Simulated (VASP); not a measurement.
# LuBPt2Rh3S4 (an interface model) in VASP: a series of runs

The runs below take LuBPt2Rh3S4 (an interface model) through single point, with PBEsol.

Everything below comes from runs of VASP 6.6.1. Logs are shortened: lines on timing, memory, paths and dates and some standing lists are left out, and cuts for length are marked.

## 1. Starting point

The cell holds a interface, 11 atoms: a = 4.680 Å, b = 3.787 Å, c = 10.866 Å, α = 89.98°, β = 89.91°, γ = 93.32°.

The cell was built by a generator and needn't be a form met in nature.

## 2. Single point, PBEsol

INCAR reads:

```
SYSTEM = LuBPt2Rh3S4
PREC = Accurate
ENCUT = 520
EDIFF = 1E-7
ISMEAR = 0
SIGMA = 0.1
LREAL = .FALSE.
LASPH = .TRUE.
NELM = 100
ALGO = Fast
ISIF = 2
LWAVE = .FALSE.
LCHARG = .TRUE.
GGA = PS
LELF = .TRUE.
LVHAR = .TRUE.
NBANDS = 70
```

KPOINTS reads:

```
Automatic mesh
0
G
  3 4 2
  0 0 0
```

POSCAR reads:

```
LuBPt2Rh3S4
1.0
    4.6781790000     -0.1331740000      0.0037270000
   -0.1116180000      3.7851830000      0.0007000000
    0.0088840000      0.0019900000     10.8656340000
Pt S Rh B Lu
2 4 3 1 1
Direct
    0.2165452419      0.9861102968      0.0554092526
    0.1752226797      0.4784347965      0.3230385858
    0.5037340899      0.4407582008      0.1190125723
    0.4336572959      0.9375341607      0.4093013335
    0.9805690032     -0.0463865562      0.2245729876
    0.8481647528      0.5055195635      0.4846406594
    0.0733240578      0.4070444506      0.6709162843
    0.5007582709      0.4622545155      0.8537930779
    0.0445959141      0.8781877080      0.8360970984
   -0.1558508829      0.3118640738      0.8392583950
    0.5127718516      0.9271476872      0.6774946493
```

Potentials or basis: VASP PAW PBE potentials, release 64 (Pt, S, Rh_pv, B, Lu).

Run with:

```bash
$ cat potpaw_PBE.64/Pt/POTCAR potpaw_PBE.64/S/POTCAR potpaw_PBE.64/Rh_pv/POTCAR potpaw_PBE.64/B/POTCAR potpaw_PBE.64/Lu/POTCAR > POTCAR
$ mpirun -np 1 vasp_std > vasp.out
```

OUTCAR:

```text
SYSTEM = LuBPt2Rh3S4
   PREC = Accurate
   ENCUT = 520
   EDIFF = 1E-7
   ISMEAR = 0
   LREAL = .FALSE.
   LASPH = .TRUE.
   NELM = 100
   ISIF = 2
   GGA = PS

 ion  position               nearest neighbor table
   1  0.217  0.986  0.055-   5 2.14   3 2.23   9 2.54   3 2.62   8 3.09   8 3.29   2 3.47   2 3.48

   2  0.175  0.478  0.323-   4 2.26   5 2.32   6 2.33   5 2.39   4 2.61   3 2.70   1 3.47   1 3.48

   3  0.504  0.441  0.119-   1 2.23   1 2.62   2 2.70   8 2.88
   4  0.434  0.938  0.409-   2 2.26   2 2.61   6 2.74  11 2.94
   5  0.981  0.954  0.225-   1 2.14   2 2.32   2 2.39
   6  0.848  0.506  0.485-   7 2.32   2 2.33   4 2.74  11 3.11
   7  0.073  0.407  0.671-  10 2.14   6 2.32   9 2.54   9 2.69  11 2.77   8 2.82  11 2.82  11 3.10
                             8 3.35  11 3.37
   8  0.501  0.462  0.854-  10 1.74  11 2.60   9 2.73  11 2.79   7 2.82   3 2.88   9 2.92   9 2.99
                             1 3.09   1 3.29   7 3.35
   9  0.045  0.878  0.836-  10 1.94  10 2.29   7 2.54   1 2.54   7 2.69   8 2.73  11 2.78   8 2.92
                             8 2.99  11 3.04
  10  0.844  0.312  0.839-   8 1.74   9 1.94   7 2.14   9 2.29  11 2.71
  11  0.513  0.927  0.677-   8 2.60  10 2.71   7 2.77   9 2.78   8 2.79   7 2.82   4 2.94   9 3.04
                             7 3.10   6 3.11   7 3.37

  LATTYP: Found a triclinic cell.
 ALAT       =     3.7868284106
 B/A-ratio  =     3.0382638836
 C/A-ratio  =     1.2358826777
 COS(alpha) =     0.0205780391
 COS(beta)  =     0.0579063920
 COS(gamma) =     0.3288106342

  Lattice vectors:

 A1 = (  -0.1116180000,   3.7851830000,   0.0007000000)
 A2 = (  -0.1205020000,   3.7831930000, -10.8649340000)
 A3 = (  -4.6781790000,   0.1331740000,  -0.0037270000)

Analysis of symmetry for initial positions (statically):
=====================================================================
 Subroutine PRICEL returns:
 Original cell was already a primitive cell.

 Routine SETGRP: Setting up the symmetry group for a
 triclinic supercell.

 Subroutine GETGRP returns: Found  1 space group operations
 (whereof  1 operations were pure point group operations)
 out of a pool of  2 trial point group operations.

The static configuration has the point symmetry C_1 .

Analysis of symmetry for dynamics (positions and initial velocities):
=====================================================================
 Subroutine PRICEL returns:
 Original cell was already a primitive cell.

 Routine SETGRP: Setting up the symmetry group for a
 triclinic supercell.

 Subroutine GETGRP returns: Found  1 space group operations
 (whereof  1 operations were pure point group operations)
 out of a pool of  2 trial point group operations.

The dynamic configuration has the point symmetry C_1 .

 Subroutine INISYM returns: Found  1 space group operations
 (whereof  1 operations are pure point group operations),
 and found     1 'primitive' translations

----------------------------------------------------------------------------------------

                                     Primitive cell

  volume of cell :     192.2444

  direct lattice vectors                    reciprocal lattice vectors
     4.678179000 -0.133174000  0.003727000     0.213938117  0.006308669 -0.000176076
    -0.111618000  3.785183000  0.000700000     0.007527018  0.264409987 -0.000054580
     0.008884000  0.001990000 10.865634000    -0.000073867 -0.000019198  0.092033350

  length of vectors
     4.680075636  3.786828411 10.865637814     0.214031185  0.264517108  0.092033381

  position of ions in fractional coordinates (direct lattice)
     0.216545242  0.986110297  0.055409253
     0.175222680  0.478434796  0.323038586
     0.503734090  0.440758201  0.119012572
     0.433657296  0.937534161  0.409301333
     0.980569003  0.953613444  0.224572988
     0.848164753  0.505519564  0.484640659
     0.073324058  0.407044451  0.670916284
     0.500758271  0.462254515  0.853793078
     0.044595914  0.878187708  0.836097098
     0.844149117  0.311864074  0.839258395
     0.512771852  0.927147687  0.677494649

  ion indices of the primitive-cell ions
   primitive index   ion index
                 1           1
                 2           2
                 3           3
                 4           4
                 5           5
                 6           6
                 7           7
                 8           8
                 9           9
                10          10
                11          11

----------------------------------------------------------------------------------------

 KPOINTS: Automatic mesh

Automatic generation of k-mesh.
 Grid dimensions read from file:
 generate k-points for:    3    4    2

 Generating k-lattice:

  Cartesian coordinates                     Fractional coordinates (reciprocal lattice)
     0.071312706  0.002102890 -0.000058692     0.333333333  0.000000000  0.000000000
     0.001881755  0.066102497 -0.000013645     0.000000000  0.250000000  0.000000000
    -0.000036934 -0.000009599  0.046016675    -0.000000000  0.000000000  0.500000000

  Length of vectors
     0.071343728  0.066129277  0.046016691

  Shift w.r.t. Gamma in fractional coordinates (k-lattice)
     0.000000000  0.000000000  0.000000000

 Subroutine IBZKPT returns following result:
 ===========================================

 Found     14 irreducible k-points:

 Following reciprocal coordinates:
            Coordinates               Weight
  0.000000  0.000000  0.000000      1.000000
  0.333333 -0.000000  0.000000      2.000000
 -0.000000  0.250000  0.000000      2.000000
  0.333333  0.250000  0.000000      2.000000
 -0.333333  0.250000 -0.000000      2.000000
 -0.000000  0.500000  0.000000      1.000000
  0.333333  0.500000  0.000000      2.000000
  0.000000  0.000000  0.500000      1.000000
  0.333333 -0.000000  0.500000      2.000000
  0.000000  0.250000  0.500000      2.000000
  0.333333  0.250000  0.500000      2.000000
 -0.333333  0.250000  0.500000      2.000000
 -0.000000  0.500000  0.500000      1.000000
  0.333333  0.500000  0.500000      2.000000
   k-points           NKPTS =     14   k-points in BZ     NKDIM =     14   number of bands    NBANDS=     70
   number of dos      NEDOS =    301   number of ions     NIONS =     11
   total plane-waves  NPLWV =  84672
   dimension x,y,z NGX =    36 NGY =   28 NGZ =   84
   dimension x,y,z NGXF=    72 NGYF=   56 NGZF=  168
   ions per type =               2   4   3   1   1
   NGX,Y,Z   is equivalent  to a cutoff of  12.79, 12.29, 12.85 a.u.
   NGXF,Y,Z  is equivalent  to a cutoff of  25.58, 24.58, 25.70 a.u.
 SYSTEM =  LuBPt2Rh3S4
   PREC   = accura    normal or accurate (medium, high low for compatibility)
   ISTART =      0    job   : 0-new  1-cont  2-samecut
   ICHARG =      2    charge: 1-file 2-atom 10-const
   ISPIN  =      1    spin polarized calculation?
   LNONCOLLINEAR =      F non collinear calculations
   LSORBIT =      F    spin-orbit coupling
   LASPH  =      T    aspherical Exc in radial PAW
   ENCUT  =  520.0 eV  38.22 Ry    6.18 a.u.   8.70  7.04 20.20*2*pi/ulx,y,z
   NELM   =    100;   NELMIN=  2; NELMDL= -5     # of ELM steps
   EDIFF  = 0.1E-06   stopping-criterion for ELM
   LREAL  =      F    real-space projection
   EDIFFG = 0.1E-05   stopping-criterion for IOM
   NSW    =      0    number of steps for IOM
   IBRION =     -1    ionic relax: 0-MD 1-quasi-New 2-CG
   NFREE  =      0    steps in history (QN), initial steepest desc. (CG)
   ISIF   =      2    stress and relaxation
   ISYM   =      2    0-nonsym 1-usesym 2-fastsym
   POTIM  = 0.5000    time-step for ionic-motion
   TEBEG  =    0.0;   TEEND  =   0.0 temperature during run
   PSTRESS=    0.0 pullay stress
   NELECT =     117.0000    total number of electrons
   NUPDOWN=      -1.0000    fix difference up-down
   EMIN   =  10.00;   EMAX   =-10.00  energy-range for DOS
   EFERMI =   0.00;   METHOD = LEGACY
   ISMEAR =     0;   SIGMA  =   0.10  broadening in eV -4-tet -1-fermi 0-gaus
   EFERMI_NEDOS =   21; number of points for ismear=-14 and -15
   IALGO  =     68    algorithm
   IMIX   =      4    mixing-type and parameters
     AMIX     =   0.40;   BMIX     =  1.00
     AMIX_MAG =   1.60;   BMIX_MAG =  1.00
  volume/ion in A,a.u.               =      17.48       117.94
  Fermi-wavevector in a.u.,A,eV,Ry     =   1.387348  2.621708 26.187616  1.924736
  Thomas-Fermi vector in A             =   2.511578
   LORBIT       =      0    0 simple, 1 ext, 2 COOP (PROOUT), +10 PAW based schemes
   GGA     = PS    functional components
   LHFCALC =     F    Hartree Fock is set to
   AEXX    =    0.0000 exact exchange contribution
   IVDW    =     0    specifies the selected vdW correction
   LEPSILON=     F    determine dielectric tensor
   LRPA    =     F    only Hartree local field effects (RPA)
 non-spin polarized calculation
 RMM-DIIS sequential band-by-band and
 Gauss-broadening in eV      SIGMA  =   0.10
  energy-cutoff  :      520.00
  volume of cell :      192.24
 maximum number of plane-waves:      5200
   NGX = 17   NGY = 15   NGZ = 41

 number of electron     117.0000012 magnetization

 Free energy of the ion-electron system (eV)
  ---------------------------------------------------
  ext. energy  EPLUGINS =         0.00000000
  ---------------------------------------------------
  free energy    TOTEN  =       -68.35242214 eV

  energy without entropy =      -68.31472868  energy(sigma->0) =      -68.33357541

 E-fermi :   6.5986     XC(G=0): -11.4773

 val. band max:        6.5976795576   @ k =   0.3333   0.2500   0.5000
 cond. band min:       6.5987829277   @ k =  -0.0000   0.5000   0.5000
 fundamental gap:      0.0011033702
 Fermi energy:         6.5986011970

 k-point     1 :       0.0000    0.0000    0.0000
  band No.  band energies     occupation
      1     -48.9823      2.00000
      2     -39.9460      2.00000
      3     -39.8479      2.00000
      4     -39.7234      2.00000
      5     -39.5598      2.00000
      6     -39.4621      2.00000
[... 62 lines left out ...]
     69      11.4199      0.00000
     70      11.7292      0.00000
[... 947 lines left out ...]
     69      10.7610      0.00000
     70      11.0848      0.00000

------------------------ aborting loop because EDIFF is reached ----------------------------------------

  FORCE on cell =-STRESS in cart. coord.  units (eV):
  Direction    XX          YY          ZZ          XY          YZ          ZX
  --------------------------------------------------------------------------------------
  -------------------------------------------------------------------------------------
  Total        4.9082933      1.1998678     -1.6658251     -1.6551612      1.7943719     -1.0032415
  in kB       40.9060285      9.9997750    -13.8830926    -13.7942185     14.9544098     -8.3610783
  external PRESSURE =      12.3409036 kB  Pullay stress =       0.0000000 kB

 VOLUME and BASIS-vectors are now :
 -----------------------------------------------------------------------------
  energy-cutoff  :      520.00
  volume of cell :      192.24
      direct lattice vectors                 reciprocal lattice vectors
     4.678179000 -0.133174000  0.003727000     0.213938117  0.006308669 -0.000176076
    -0.111618000  3.785183000  0.000700000     0.007527018  0.264409987 -0.000054580
     0.008884000  0.001990000 10.865634000    -0.000073867 -0.000019198  0.092033350

 POSITION                                       TOTAL-FORCE (eV/Angst)
 -----------------------------------------------------------------------------------
      0.90346      3.70388      0.60355         1.624126     -0.595582     -1.675118
      0.76919      1.78827      3.51101         0.536958     -1.403133      0.102220
      2.30842      1.60150      1.29533        -0.755594      0.892841     -0.156039
      1.92772      3.49180      4.44959         0.315252      1.613995      0.428108
      4.48283      3.47946      2.44445        -1.673582      0.264830      0.752158
      3.91575      1.80150      5.26944         0.570610     -0.693642      1.395197
      0.30355      1.53231      7.29049        -0.764352     -0.355389     -1.258874
      2.29863      1.68473      9.27919        -4.162922      0.355213      2.654617
      0.11803      3.31983      9.08551        -0.516222     -0.183581      0.792923
      3.92173      1.06971      9.12244         3.904596     -0.336833     -0.854865
      2.30137      3.44248      7.36397         0.921131      0.441280     -2.180326
 -----------------------------------------------------------------------------------
    total drift:                               -0.000326      0.000525      0.000548

  FREE ENERGIE OF THE ION-ELECTRON SYSTEM (eV)
  ---------------------------------------------------
  free  energy   TOTEN  =       -68.3524221425 eV

  energy  without entropy=      -68.3147286841  energy(sigma->0) =      -68.33357541
```

Wall time 12 min (1 thread of Intel Xeon Platinum 8488C (Sapphire Rapids), shared host); peak memory 0.4 GiB.

Results:

- Free energy: -68.3524 eV
- Pressure: 1.2 GPa
- Largest force: 4.950 eV/Å
- Band gap on the k mesh: none (metal or under the smearing width)

Forces in eV/Å, atoms in the order of the input:
```
Pt   1.624 -0.596 -1.675
Pt   0.537 -1.403  0.102
S   -0.756  0.893 -0.156
S    0.315  1.614  0.428
S   -1.674  0.265  0.752
S    0.571 -0.694  1.395
Rh  -0.764 -0.355 -1.259
Rh  -4.163  0.355  2.655
Rh  -0.516 -0.184  0.793
B    3.905 -0.337 -0.855
Lu   0.921  0.441 -2.180
```

Stress tensor (GPa, compression positive):
```
 4.09 -1.38 -0.84
-1.38  1.00  1.50
-0.84  1.50 -1.39
```

Caveat: the k mesh is coarse (spacing up to 0.45 Å⁻¹), so the values aren't converged; the PAW data sets were made with another functional, which shifts forces and pressure a little.

(Continued in part 2 of 2.)
